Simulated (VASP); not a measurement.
Method: vdW-DF2, VASP's PBE PAW potentials (set 64) (plane waves; VASP).

VASP ran on this input.

File POSCAR:
```
MoTe2
1
    1.8588736013    -3.2196630301     0.0000000000
    1.8588736013     3.2196630301     0.0000000000
    0.0000000000     0.0000000000    14.8863893355
Te Mo
4 2
Direct
  0.3333330000   0.6666670000   0.8728189676
  0.6666670000   0.3333330000   0.3728189676
  0.6666670000   0.3333330000   0.1271810324
  0.3333330000   0.6666670000   0.6271810324
  0.3333330000   0.6666670000   0.2500000000
  0.6666670000   0.3333330000   0.7500000000
```

### INCAR
```
SYSTEM = MoTe2
EDIFF = 1E-7   ! SCF stop (eV)
GGA = ML
LUSE_VDW = .TRUE.
NEDOS = 601
AGGAC = 0.0
NELM = 100   ! most electronic steps
LCHARG = .TRUE.
LASPH = .TRUE.
ISMEAR = -5
LWAVE = .FALSE.
ZAB_VDW = -1.8867
PREC = Accurate
ALGO = Normal
ENCUT = 520
ISIF = 2   ! forces and stress, cell fixed
LMAXMIX = 4   ! l cut-off of mixed one-centre charges
LORBIT = 11
LEFG = .TRUE.
LREAL = .FALSE.
```

File KPOINTS:
```
Automatic mesh
0
Gamma
8 8 2
0 0 0
```

POTCAR, in this order: Te Mo_sv (PBE.64 set). Program: vasp_std.

What VASP printed:

**OSZICAR**
```
       N       E                     dE             d eps       ncg     rms          rms(c)
DAV:   1     0.414903316081E+03    0.41490E+03   -0.26950E+04  1480   0.147E+03
DAV:   2     0.554400871483E+01   -0.40936E+03   -0.40056E+03  1580   0.334E+02
DAV:   3    -0.187849799216E+02   -0.24329E+02   -0.24084E+02  1597   0.678E+01
DAV:   4    -0.195201971482E+02   -0.73522E+00   -0.73107E+00  1571   0.114E+01
DAV:   5    -0.195515263369E+02   -0.31329E-01   -0.31313E-01  1747   0.224E+00    0.155E+01
DAV:   6    -0.193819346121E+02    0.16959E+00   -0.19105E+01  1412   0.186E+01    0.101E+01
DAV:   7    -0.184681520562E+02    0.91378E+00   -0.13668E+01  1466   0.146E+01    0.541E+00
DAV:   8    -0.182783413477E+02    0.18981E+00   -0.88108E-01  1555   0.447E+00    0.229E+00
DAV:   9    -0.182516262731E+02    0.26715E-01   -0.39731E-01  1661   0.264E+00    0.661E-01
DAV:  10    -0.182526997519E+02   -0.10735E-02   -0.32869E-02  1743   0.879E-01    0.220E-01
DAV:  11    -0.182526449398E+02    0.54812E-04   -0.41402E-03  1648   0.359E-01    0.559E-02
DAV:  12    -0.182526591274E+02   -0.14188E-04   -0.26247E-04  1650   0.834E-02    0.319E-02
DAV:  13    -0.182526655030E+02   -0.63757E-05   -0.25660E-05  1481   0.335E-02    0.159E-02
DAV:  14    -0.182526628037E+02    0.26993E-05   -0.17621E-05  1733   0.188E-02    0.431E-03
DAV:  15    -0.182526630470E+02   -0.24327E-06   -0.85865E-07  1368   0.502E-03    0.808E-04
DAV:  16    -0.182526632104E+02   -0.16337E-06   -0.73259E-08  1012   0.188E-03    0.316E-04
DAV:  17    -0.182526632270E+02   -0.16642E-07   -0.30085E-08   949   0.129E-03
   1 F= -.18252663E+02 E0= -.18252663E+02  d E =0.000000E+00
```

**OUTCAR**
```
------------------------ aborting loop because EDIFF is reached ----------------------------------------
  FORCE on cell =-STRESS in cart. coord.  units (eV):
  Direction    XX          YY          ZZ          XY          YZ          ZX
  --------------------------------------------------------------------------------------
  Total        0.0218403      0.0218403      0.0755518      0.0000000     -0.0000000      0.0000000
  in kB        0.1963762      0.1963761      0.6793220      0.0000000     -0.0000000      0.0000000
  external PRESSURE =       0.3573581 kB  Pullay stress =       0.0000000 kB
  volume of cell :      178.19
      direct lattice vectors                 reciprocal lattice vectors
     1.858873601 -3.219663030  0.000000000     0.268980096 -0.155295755  0.000000000
     1.858873601  3.219663030  0.000000000     0.268980096  0.155295755  0.000000000
     0.000000000  0.000000000 14.886389336     0.000000000  0.000000000  0.067175457
 POSITION                                       TOTAL-FORCE (eV/Angst)
 -----------------------------------------------------------------------------------
      1.85887      1.07322     12.99312         0.000000      0.000000      0.008950
      1.85887     -1.07322      5.54993         0.000000     -0.000000      0.008950
      1.85887     -1.07322      1.89327         0.000000     -0.000000     -0.008950
      1.85887      1.07322      9.33646         0.000000     -0.000000     -0.008950
      1.85887      1.07322      3.72160        -0.000000      0.000000      0.000000
      1.85887     -1.07322     11.16479        -0.000000     -0.000000      0.000000
 -----------------------------------------------------------------------------------
    total drift:                                0.000325      0.001737     -0.000026
  FREE ENERGIE OF THE ION-ELECTRON SYSTEM (eV)
  ---------------------------------------------------
  free  energy   TOTEN  =       -18.2526632270 eV

  energy  without entropy=      -18.2526632270  energy(sigma->0) =      -18.25266323

 total charge

# of ion       s       p       d       tot
------------------------------------------
    1        1.408   1.967   0.044   3.419
    2        1.408   1.967   0.044   3.419
    3        1.408   1.967   0.044   3.419
    4        1.408   1.967   0.044   3.419
    5        2.237   6.105   3.893  12.236
    6        2.237   6.105   3.893  12.236
--------------------------------------------------
tot         10.107  20.078   7.963  38.148

 Electric field gradients after diagonalization (V/A^2)
 (convention: |V_zz| > |V_xx| > |V_yy|)
----------------------------------------------------------------------
 ion       V_xx      V_yy      V_zz     asymmetry (V_yy - V_xx)/ V_zz
----------------------------------------------------------------------
   1      76.351    76.350  -152.701       0.000
   2      76.351    76.350  -152.701       0.000
   3      76.351    76.350  -152.701       0.000
   4      76.351    76.350  -152.701       0.000
   5      38.935    38.932   -77.867       0.000
   6      38.935    38.932   -77.867       0.000
```
(Selected blocks of OUTCAR.)

OUTCAR:
```
 val. band max:        6.1660204965   @ k =   0.0000   0.0000   0.0000

 cond. band min:       6.8851557666   @ k =   0.3750   0.2500   0.0000


 Fermi energy:         6.2107113978

 k-point     1 :       0.0000    0.0000    0.0000
  band No.  band energies     occupation
      1     -54.9699      2.00000
      2     -54.9699      2.00000
      3     -28.9714      2.00000
      4     -28.9714      2.00000
      5     -28.9499      2.00000
      6     -28.9499      2.00000
      7     -28.9498      2.00000
      8     -28.9498      2.00000
      9      -6.0451      2.00000
     10      -5.8901      2.00000
     11      -5.2844      2.00000
     12      -5.0486      2.00000
     13       1.2312      2.00000
     14       2.0553      2.00000
     15       3.8032      2.00000
     16       4.3980      2.00000
     17       4.3981      2.00000
     18       4.4080      2.00000
     19       4.4080      2.00000
     20       5.0790      2.00000
     21       5.0790      2.00000
     22       5.1000      2.00000
     23       5.1000      2.00000
     24       5.5687      2.00000
     25       5.6831      2.00000
     26       6.1660      2.00000
     27       8.4837      0.00000
     28       8.4838      0.00000
     29       8.5490      0.00000
     30       8.5492      0.00000
     31       8.6387      0.00000

 k-point     2 :       0.1250    0.0000    0.0000
  band No.  band energies     occupation
      1     -54.9693      2.00000
      2     -54.9693      2.00000
      3     -28.9695      2.00000
      4     -28.9695      2.00000
      5     -28.9594      2.00000
      6     -28.9594      2.00000
      7     -28.9521      2.00000
      8     -28.9521      2.00000
      9      -5.8784      2.00000
     10      -5.7266      2.00000
     11      -5.1651      2.00000
     12      -4.9406      2.00000
     13       1.4320      2.00000
     14       2.2448      2.00000
     15       3.6485      2.00000
     16       3.9941      2.00000
     17       4.0221      2.00000
...
```

Unless said otherwise, spin-orbit coupling is left out, though it shifts the bands of the heavy elements here.

The compound is MoTe2 in the 2H layered structure. It was relaxed first, which changed the volume by +19 %.
